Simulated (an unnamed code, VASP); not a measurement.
**ZrS2 (2H ZrS2 monolayer): VASP beside the unnamed code**

One calculation is typed for both programs; each brings its own data sets. How far apart do they land? The structure shown is the end of the unnamed-code relaxation below.

Method: plane waves, with VASP 6.6.1 beside it; PBE, in the unnamed code.

### 1. The structure

The cell holds 3 atoms: 1 Zr and 2 S. Its edges and angles: a = 3.575 Å, b = 3.575 Å, c = 16.630 Å, α = 90.0°, β = 90.0°, γ = 120.0°. As first built, before any earlier steps moved the atoms or strained the cell (in the runner's words): own sheet built from covalent radii; start for a relaxation. Vacuum lies along c.

### 2. The unnamed code: relaxation, PBE

The unnamed code runs on its default PAW (the set named soft_2) files.

This run makes the geometry at which the two programs are then compared.

The input, input.yaml:

```yaml
crystal:
  lattice:
    - [3.5753318763, 0.0, 0.0]
    - [-1.7876659381, 3.0963282318, 0.0]
    - [0.0, 0.0, 16.63]
  atoms:
    - { symbol: Zr, position: [0.0, 0.0, 0.5] }
    - { symbol: S, position: [0.3333333333, 0.6666666667, 0.5945402544] }
    - { symbol: S, position: [0.3333333333, 0.6666666667, 0.4054597456] }
kpoints:
  mp_grid: { grid: [8, 8, 1] }
scf:
  occupations: { method: fermi_dirac, width: 0.05 }
  max_iter: 100
hamiltonian:
  xc: pbe
relax:
  adjacent_minimum: "off"
  f_tol: 0.01
  max_steps: 60
  cell: { fix: [c, alpha, beta] }
```

Run with:

```
$ dft run input.yaml --threads 4 --pin off --max-ram 10240MiB --backend cpu --events-out ev --progress --plain --runs-dir out
```

Numbers of over 12 decimals in the logs are rounded to 6 here.

The program printed:

```text
Engine: dft, aarch64-unknown-linux-gnu
Pseudopotentials: kind: paw
Pseudopotential: Zr, paw, valence charge 12, recommended cutoff 420 eV (normal), Zr.paw
Pseudopotential: S, paw, valence charge 6, recommended cutoff 420 eV (normal), S.paw
Functional definition: PBE
  parameter kappa = 0.804
  parameter beta = 0.066725
  exchange = pbe_x(kappa = kappa, mu = beta*pi^2/3)
  correlation = pbe_c(beta = beta)
Crystal: 3 atoms, lattice volume = 184.101 Å³
Basis set: ecut = 420 eV, 3505 PW (Γ), exchange–correlation on 48×48×240 points (8 copies of the dense FFT grid, shifted against one another)
Bands: 16, of which v1, the nominal top of the filled ones, is band 12 counted from 1 (11 counted from 0)
Symmetry: 12 space group operations
Space group: P-6m2 (ITA 187), of the structure as read, at distance tolerance 5.7e-5 Å
k-points: 10 of 64 (time reversal used)
Non-local potential: Zr, projectors of the file, l = 0: 3, l = 1: 2, l = 2: 2, l = 3: 2
Non-local potential: S, projectors of the file, l = 0: 2, l = 1: 2, l = 2: 2
PAW form: soft (Blöchl's): semilocal exchange-correlation on the pseudo side does not see the compensation charge
PAW one-centre angular grid: Zr, 590 points (default); XC on 64 Gauss nodes
PAW one-centre angular grid: S, 110 points (default); XC on 64 Gauss nodes
Initial density: superposition of atomic densities (neutral atoms: chi_scale 0, normalization atom), corrected by the library's trained network
Initial wavefunctions: pseudopotential atomic-orbital guess
Functional: x = pbe(κ = 0.804, μ = 0.219515), c = pbe(β = 0.066725)
SCF iter   1: F=—  HF=-5992.073446 eV  |F-HF|=—  |Δ(HF+E_count)|=         —  Δρ=2.87e-3  dr2=1.85e-2  ethr=1.77e-3  ⟨swp⟩=7.8  Hψ=1049  notcnv=0
preconditioner: auto → none  [insulator: Δε(μ)=1.029 eV  Ē_g=7.689 eV  σ=0.050 eV  W_gap=1.00  n_scr=10 (ndim 8)  ℏωp=10.9 eV  f_vac=0.601  D(μ)=0.00/eV (n_scr^D=0)  ε∞_Penn≈3.0]
SCF iter   2: F=—  HF=-5992.083804 eV  |F-HF|=—  |Δ(HF+E_count)|=   1.04e-2  Δρ=2.71e-3  dr2=3.72e-2  ethr=7.71e-5  ⟨swp⟩=2.7  Hψ=417  notcnv=0
SCF iter   3: F=—  HF=-5992.078841 eV  |F-HF|=—  |Δ(HF+E_count)|=   4.96e-3  Δρ=1.08e-3  dr2=2.60e-3  ethr=7.71e-5  ⟨swp⟩=2.0  Hψ=260  notcnv=0
SCF iter   4: F=—  HF=-5992.079816 eV  |F-HF|=—  |Δ(HF+E_count)|=   9.75e-4  Δρ=2.92e-4  dr2=1.21e-4  ethr=1.08e-5  ⟨swp⟩=2.0  Hψ=216  notcnv=0
SCF iter   5: F=—  HF=-5992.079980 eV  |F-HF|=—  |Δ(HF+E_count)|=   1.65e-4  Δρ=5.43e-5  dr2=6.34e-6  ethr=5.03e-7  ⟨swp⟩=2.1  Hψ=241  notcnv=0
SCF iter   6: F=—  HF=-5992.079960 eV  |F-HF|=—  |Δ(HF+E_count)|=   2.05e-5  Δρ=9.92e-6  dr2=3.74e-7  ethr=2.64e-8  ⟨swp⟩=2.0  Hψ=266  notcnv=0
SCF iter   7: F=-5992.079960 eV  HF=-5992.079960 eV  |F-HF|=2.50e-8  |Δ(HF+E_count)|=   8.54e-8  Δρ=2.52e-6  dr2=6.15e-9  ethr=4.17e-10  ⟨swp⟩=5.3  Hψ=637  notcnv=0
SCF 1 converged in 7 iterations: F = -5992.079960 eV  dr2 = 6.15e-9
  greatest PAW one-centre occupation: 0.995 electrons in one spin orbital (limit 2), on the Zr atom at site 0 (counted from 0), in its partial waves of l = 0
relax step   1: F+E_penalty+E_count = -5992.07996003 eV  Δ(F+E_penalty+E_count) = +0.000e0 eV  max|allowed force component| = 4.729e-3 eV/Å  Δτ_max = 0.0000 Å  P = -0.012 GPa  Ω = 184.101 Å³  fix = [c, alpha, beta]  reactions: c -0.013 GPa  (7 SCF iters, dr2 threshold 1.00e-7 eV, accepted)
Initial density: handed on by an earlier stage of this run
Initial wavefunctions: pseudopotential atomic-orbital guess (no wavefunctions were taken with the density)
iter 1 solved again at ethr=8.90e-7 eV; its pass at ethr=3.10e-3 eV (dr2=2.14e-4 eV) is discarded
SCF iter   1: F=—  HF=-5992.079981 eV  |F-HF|=—  |Δ(HF+E_count)|=         —  Δρ=2.52e-6  dr2=5.71e-9  ethr=8.90e-7  ⟨swp⟩=3.3  Hψ=1533  notcnv=0
eigensolver tolerance schedule: the retry pair's looser diagonalisation over-reported the residual by 37411.39 of it (diagonalisation noise at an unbounded share of the residual, at the tolerance the schedule requests for it); recorded, not acted on — ethr = c·dr2/N_el stays at c = 1.0e-1
preconditioner: auto → none  [insulator: Δε(μ)=0.977 eV  Ē_g=7.649 eV  σ=0.050 eV  W_gap=1.00  n_scr=10 (ndim 8)  ℏωp=10.9 eV  f_vac=0.601  D(μ)=0.00/eV (n_scr^D=0)  ε∞_Penn≈3.0]
SCF iter   2: F=—  HF=-5992.079960 eV  |F-HF|=—  |Δ(HF+E_count)|=   2.06e-5  Δρ=1.51e-6  dr2=2.23e-9  ethr=2.38e-11  ⟨swp⟩=4.4  Hψ=483  notcnv=0
SCF iter   3: F=—  HF=-5992.079960 eV  |F-HF|=—  |Δ(HF+E_count)|=   6.67e-9  Δρ=6.71e-7  dr2=5.20e-10  ethr=9.30e-12  ⟨swp⟩=2.0  Hψ=228  notcnv=0
SCF iter   4: F=—  HF=-5992.079960 eV  |F-HF|=—  |Δ(HF+E_count)|=   2.60e-9  Δρ=6.96e-7  dr2=3.26e-9  ethr=2.17e-12  ⟨swp⟩=2.3  Hψ=274  notcnv=0  recentre
SCF iter   5: F=—  HF=-5992.079960 eV  |F-HF|=—  |Δ(HF+E_count)|=  1.24e-10  Δρ=1.70e-7  dr2=8.31e-11  ethr=2.17e-12  ⟨swp⟩=2.5  Hψ=285  notcnv=0
SCF iter   6: F=-5992.079960 eV  HF=-5992.079960 eV  |F-HF|=9.09e-13  |Δ(HF+E_count)|=  9.55e-11  Δρ=6.68e-8  dr2=9.53e-12  ethr=1.00e-12  ⟨swp⟩=6.9  Hψ=785  notcnv=0
SCF 2 converged in 6 iterations: F = -5992.079960 eV  dr2 = 9.53e-12
relax step   2: F+E_penalty+E_count = -5992.07996003 eV  Δ(F+E_penalty+E_count) = -2.075e-9 eV  max|allowed force component| = 4.745e-3 eV/Å  Δτ_max = 0.0000 Å  P = -0.012 GPa  Ω = 184.101 Å³  fix = [c, alpha, beta]  reactions: c -0.013 GPa  stress off target by 1.14e-2 GPa on what of the cell is left free  SCF on the basis re-selected at this cell (its energy is not comparable with the rows above)  (6 SCF iters)
basis re-selected at this cell: Δ(F+E_penalty+E_count) = -2.075e-9 eV, ΔP = -0.000 GPa vs the last step (what re-selecting the basis moved, of the pressure what is left beyond the Pulay correction that the steps carried, after the strain that the cell walked since its last selection, with what the two solves' SCF thresholds leave and, on support functions, any second-order correction that the steps lacked; it is no m [...]
SCF converged after 6 iterations
Free energy (F): -5992.079960 eV
Harris-Foulkes:  -5992.079960 eV  (|F-HF|=9.09e-13)
Internal energy: -5992.079941 eV  (E = F + TS)
E sigma→0 (E₀):  -5992.079950 eV
Entropy (-TS):   -0.000019 eV (-0.006 meV/atom)
Fermi energy:    -1.340111 eV
--- Per-component energies (eV) ---
  E_band       = -367.893771
  E_kinetic    = 545.943698
  E_local      = -8135.968149  (includes V_loc(G=0)·N_el)
  E_nonlocal   = 135.226953
  E_hartree    = 3771.256965
  E_xc         = -356.288665
  E_vxc        = -366.185131  (∫ρ·V_xc dr)
  E_paw        = -4153.979443  (= ΣΔE_a)
  E_vpaw       = -89.425093  (= ΣTr[D̂ρ^β])
  E_aug_tail   = 0.000028  (compensation charges beyond the density's cutoff)
  E_ewald      = 2201.728674
  E_smearing   = -0.000019  (= −TS)
  E_closure    = -0.000000  (closes the sum)
  Σ components = -5992.079960   (vs F -5992.079960, Δ=0.00e0)
--- Forces (eV/Å), atoms counted from 1 ---
  atom   1  Zr     0.00000000    -0.00000000     0.00000000
  atom   2  S      0.00000000    -0.00000000    -0.00474538
  atom   3  S      0.00000000    -0.00000000     0.00474538
  max |Σ_I F_I| component: 1.85e-16 eV/Å
--- Stress (GPa, compression-positive) ---
       -0.011425       0.000000       0.000000
        0.000000      -0.011425       0.000000
        0.000000       0.000000      -0.012895
  P = ⅓ Tr σ = -0.0119 GPa (-0.119 kbar)
--- Relaxed structure (1 steps of the walk, 1 accepted, 1 SCFs on fresh bases) ---
  F+E_penalty+E_count = -5992.07996003 eV   max|allowed force component| = 4.745e-3 eV/Å   (the final SCF, on the basis selected at the relaxed cell)
  cell:  # Å, volume = 184.1008 Å³
    - [3.575332, -2.8867471676653807e-11, 0.0]
    - [-1.787666, 3.096328, 0.0]
    - [0.0, 0.0, 16.63]
  atoms:
    - { symbol: Zr, position: [0, -2.8783559898885975e-17, 0.5] }
    - { symbol: S, position: [0.333333, 0.666667, 0.594540] }
    - { symbol: S, position: [0.333333, 0.666667, 0.405460] }
```

Run time: 1.2 s. Hardware: 4 threads of Arm Neoverse V2, shared host; peak memory 0.4 GiB.

### 3. VASP: single point, PBE

The same cell, functional, mesh and smearing now go to VASP, with its own data sets.

Lines of VASP's logs that name or quote its potential files are left out.

The input, INCAR:

```
SYSTEM = ZrS2
PREC = Accurate
ENCUT = 500
EDIFF = 1E-06
NELM = 120
ISMEAR = -1
SIGMA = 0.05
LREAL = .FALSE.
ALGO = Normal
GGA = PE
NBANDS = 18
LASPH = .TRUE.
LORBIT = 11
LWAVE = .FALSE.
LCHARG = .FALSE.
ISIF = 2
GGA_COMPAT = .FALSE.
EFERMI = MIDGAP
```

The input, POSCAR:

```
ZrS2
1.0
    3.5753318763      0.0000000000      0.0000000000
   -1.7876659381      3.0963282318      0.0000000000
    0.0000000000      0.0000000000     16.6300000000
Zr S
1 2
Direct
    0.0000000000      0.0000000000      0.5000000000
    0.3333333333      0.6666666667      0.5945402544
    0.3333333333      0.6666666667      0.4054597456
```

The input, KPOINTS:

```
Automatic mesh
0
Gamma
8 8 1
0 0 0
```

Potentials, in the order of the species: Zr_sv and S (PBE family, release 64).

Run with:

```
$ mpirun -np 1 vasp_std
```

The program printed:

```text
[banner, memory and clock lines left out]
running    1 mpi-ranks, on    1 nodes
 distrk:  each k-point on    1 cores,    1 groups
 distr:  one band on    1 cores,    1 groups

 POSCAR found type information on POSCAR ZrS
 POSCAR found :  2 types and       3 ions
 LDA part: xc-table for (Slater+PW92), standard interpolation
 POSCAR, INCAR and KPOINTS ok, starting setup
 FFT: planning ... GRIDC
 FFT: planning ... GRID_SOFT
 FFT: planning ... GRID
 WAVECAR not read
 entering main loop
       N       E                     dE             d eps       ncg     rms          rms(c)
DAV:   1     0.210614082459E+03    0.21061E+03   -0.10420E+04   376   0.104E+03
DAV:   2    -0.229276564281E+01   -0.21291E+03   -0.20970E+03   472   0.262E+02
DAV:   3    -0.223659064994E+02   -0.20073E+02   -0.19999E+02   662   0.770E+01
DAV:   4    -0.229986548701E+02   -0.63275E+00   -0.63133E+00   488   0.126E+01
DAV:   5    -0.230619220721E+02   -0.63267E-01   -0.63221E-01   590   0.262E+00    0.154E+01
DAV:   6    -0.209321767914E+02    0.21297E+01   -0.76955E+00   450   0.152E+01    0.793E+00
DAV:   7    -0.208731336127E+02    0.59043E-01   -0.61614E-01   482   0.455E+00    0.352E+00
DAV:   8    -0.208753355513E+02   -0.22019E-02   -0.12781E-01   472   0.205E+00    0.615E-01
DAV:   9    -0.208732387539E+02    0.20968E-02   -0.13254E-02   466   0.780E-01    0.500E-01
DAV:  10    -0.208729342284E+02    0.30453E-03   -0.22887E-03   480   0.361E-01    0.308E-01
DAV:  11    -0.208728385767E+02    0.95652E-04   -0.27553E-04   474   0.110E-01    0.805E-02
DAV:  12    -0.208727639004E+02    0.74676E-04   -0.15481E-04   488   0.596E-02    0.579E-02
DAV:  13    -0.208727996758E+02   -0.35775E-04   -0.21840E-05   466   0.259E-02    0.739E-03
DAV:  14    -0.208728640685E+02   -0.64393E-04   -0.61808E-05   404   0.292E-02    0.412E-02
DAV:  15    -0.208728920701E+02   -0.28002E-04   -0.26199E-06   456   0.931E-03    0.186E-02
DAV:  16    -0.208729238502E+02   -0.31780E-04   -0.43453E-06   438   0.888E-03    0.117E-02
DAV:  17    -0.208729533182E+02   -0.29468E-04   -0.11821E-06   358   0.507E-03    0.750E-03
DAV:  18    -0.208729708288E+02   -0.17511E-04   -0.58010E-07   372   0.243E-03    0.344E-03
DAV:  19    -0.208729818749E+02   -0.11046E-04   -0.83925E-07   378   0.238E-03    0.132E-03
DAV:  20    -0.208729830603E+02   -0.11854E-05   -0.44283E-08   318   0.730E-04    0.665E-04
DAV:  21    -0.208729835166E+02   -0.45631E-06   -0.15137E-08   254   0.386E-04
   1 F= -.20872984E+02 E0= -.20872975E+02  d E =-.177665E-04
```

From OUTCAR (step 3):

```text
ion  position               nearest neighbor table
   1  0.000  0.000  0.500-   2 2.59   3 2.59   2 2.59   3 2.59   2 2.59   3 2.59
   2  0.333  0.667  0.595-   1 2.59   1 2.59   1 2.59
   3  0.333  0.667  0.405-   1 2.59   1 2.59   1 2.59

  LATTYP: Found a hexagonal cell.
 ALAT       =     3.5753318763
 C/A-ratio  =     4.6513164583

 Subroutine GETGRP returns: Found 12 space group operations
 (whereof 12 operations were pure point group operations)

The static configuration has the point symmetry D_3h.

 Found     10 irreducible k-points:

   k-points           NKPTS =     10   k-points in BZ     NKDIM =     10   number of bands    NBANDS=     18

   dimension x,y,z NGX =    28 NGY =   28 NGZ =  126
   dimension x,y,z NGXF=    56 NGYF=   56 NGZF=  252

   ENCUT  =  500.0 eV  36.75 Ry    6.06 a.u.   6.52  6.52 30.32*2*pi/ulx,y,z

   NELECT =      24.0000    total number of electrons

 k-points in reciprocal lattice and weights: Automatic mesh
   0.00000000  0.00000000  0.00000000       0.016
   0.12500000  0.00000000  0.00000000       0.094
   0.25000000  0.00000000  0.00000000       0.094
   0.37500000  0.00000000  0.00000000       0.094
   0.50000000  0.00000000  0.00000000       0.047
   0.12500000  0.12500000  0.00000000       0.094
   0.25000000  0.12500000  0.00000000       0.188
   0.37500000  0.12500000  0.00000000       0.188
   0.25000000  0.25000000  0.00000000       0.094
   0.37500000  0.25000000  0.00000000       0.094

 average (electrostatic) potential at core
       1 -86.2383       2 -92.8116       3 -92.8116

 E-fermi :  -2.2295

 k-point     1 :       0.0000    0.0000    0.0000
  band No.  band energies     occupation
    ...
      8      -4.2702      2.00000
      9      -4.2702      2.00000
     10      -3.3232      2.00000
     11      -3.3232      2.00000
     12      -3.0041      2.00000
     13      -0.2780      0.00000
     14       1.0452      0.00000
     15       1.0452      0.00000
     16       1.1731      0.00000
     17       1.1731      0.00000
    ...

 k-point     2 :       0.1250    0.0000    0.0000
  band No.  band energies     occupation
    ...
      8      -4.7071      2.00000
      9      -4.1272      2.00000
     10      -3.8801      2.00000
     11      -3.5649      2.00000
     12      -2.7805      1.99997
     13      -0.6296      0.00000
     14       1.0128      0.00000
     15       1.0888      0.00000
     16       1.1411      0.00000
     17       1.4000      0.00000
    ...

 k-point     3 :       0.2500    0.0000    0.0000
  band No.  band energies     occupation
    ...
      8      -5.3675      2.00000
      9      -4.6478      2.00000
     10      -4.0373      2.00000
     11      -3.7874      2.00000
     12      -2.8667      1.99999
     13      -1.3769      0.00000
     14       1.0118      0.00000
     15       1.3019      0.00000
     16       1.3832      0.00000
     17       2.1144      0.00000
    ...

  Total       -0.0343602     -0.0343602     -0.0410409     -0.0000000      0.0000000      0.0000000
  in kB       -0.2990271     -0.2990271     -0.3571676     -0.0000000      0.0000000      0.0000000
  external PRESSURE =      -0.3184072 kB  Pullay stress =       0.0000000 kB

  energy-cutoff  :      500.00
  volume of cell :      184.10
      direct lattice vectors                 reciprocal lattice vectors
     3.575331876  0.000000000  0.000000000     0.279694315  0.161481588  0.000000000
    -1.787665938  3.096328232  0.000000000     0.000000000  0.322963176  0.000000000
     0.000000000  0.000000000 16.630000000     0.000000000  0.000000000  0.060132291

 POSITION                                       TOTAL-FORCE (eV/Angst)
 -----------------------------------------------------------------------------------
      0.00000      0.00000      8.31500        -0.000000      0.000000      0.000000
     -0.00000      2.06422      9.88720        -0.000000      0.000000     -0.004769
     -0.00000      2.06422      6.74280         0.000000     -0.000000      0.004769
 -----------------------------------------------------------------------------------
    total drift:                                0.000000     -0.000000     -0.000000

  FREE ENERGIE OF THE ION-ELECTRON SYSTEM (eV)
  ---------------------------------------------------
  free  energy   TOTEN  =       -20.8729835166 eV

  energy  without entropy=      -20.8729657501  energy(sigma->0) =      -20.87297463

 total charge
# of ion       s       p       d       tot
------------------------------------------
    1        2.170   6.009   1.495   9.674
    2        1.348   2.385   0.000   3.733
    3        1.348   2.385   0.000   3.733
--------------------------------------------------
tot          4.866  10.779   1.495  17.141

[... 3 further parts left out ...]
```

### 4. Differences

Known differences besides the potentials themselves: the cutoff is 420 eV in the unnamed code and 500 eV in VASP; the unnamed code's pressure holds a Pulay correction, VASP's none. Total energies have different zeros and are not compared.

The two programs side by side:

| quantity | unnamed code | VASP | difference |
| --- | --- | --- | --- |
| pressure (GPa) | -0.01 | -0.03 | +0.02 |
| gap on the k mesh (eV) | 0.977 | 0.986 | -0.009 |

A gap on the mesh is an upper bound, since the band edges may lie between its points. Where the cell holds vacuum, a pressure given here is an average over it and none of the material.

### 5. Outcome

```json
{
 "difference in gap on the k mesh (single point, PBE)": "-0.0088 eV"
}
```

The difference in gap on the k mesh is -0.0088 eV (single point, PBE), within the 0.08 eV picked in this series as the mark of a large difference. Such differences can come from data sets, numerical settings and the points named under the comparisons, not from the functional's error against experiment.

[Lines on the potential files, build, host, timing and source positions are cut from VASP's logs without a mark.]

[Logs are printed without paths, hosts, clocks, repeated set-up lines and the standing remarks that a program may print on its own settings, such as how far it seeks lower states.]

[Hosts, paths, dates, database ids (printed as entryN), source tags and the programs' standing remarks are cut or masked in the printed files.]

[VASP runs that did not converge can be left out without a line of their own.]
